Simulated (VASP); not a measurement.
A convergence study with VASP on Lu (space group no. 194 when undisturbed): a few settings are varied, all else stays as given below, so the limit is that of these other settings. One atom is moved off its site, so that forces are finite.

```yaml
crystal:
  lattice:
    - [1.74125, -3.01593, 0.00000]
    - [1.74125, 3.01593, 0.00000]
    - [0.00000, 0.00000, 5.52225]
  atoms:
    - { symbol: Lu, position: [0.33333, 0.66667, 0.25905] }
    - { symbol: Lu, position: [0.66667, 0.33333, 0.75000] }
```

Level of theory: PBE GGA, VASP's PBE PAW potentials (set 64) (plane waves; VASP 6.6.1). The last row used: 300 eV cut-off, 20×20×11 Γ-centred mesh, tetrahedra with Blöchl corrections, potentials Lu_3.

```csv
setting,E (eV/atom),pressure (GPa),largest force (eV/Å),irreducible k-points
5×5×3 mesh,-4.4263,1.05,0.216,12
6×6×3 mesh,[?],[?],0.223,17
7×7×4 mesh,-4.4520,0.70,0.196,28
9×9×5 mesh,[?],0.71,[?],50
11×11×6 mesh,-4.4480,0.72,0.215,84
13×13×7 mesh,-4.4474,0.73,0.221,126
16×16×9 mesh,-4.4478,0.71,0.222,234
20×20×11 mesh,-4.4478,0.70,0.223,429
```

Question: Complete the blanks.

Answer: 
- 9×9×5 mesh, E (eV/atom): -4.4468
- 9×9×5 mesh, largest force (eV/Å): 0.219
- 6×6×3 mesh, E (eV/atom): -4.4484
- 6×6×3 mesh, pressure (GPa): 0.35

Left out are rungs that failed or repeat a setting and relaxations that didn't move; long series are thinned to 24 rows.

The structure is a typed Lu crystal (space group no. 194). The cell was not relaxed at this level, it is distorted from the ideal structure.
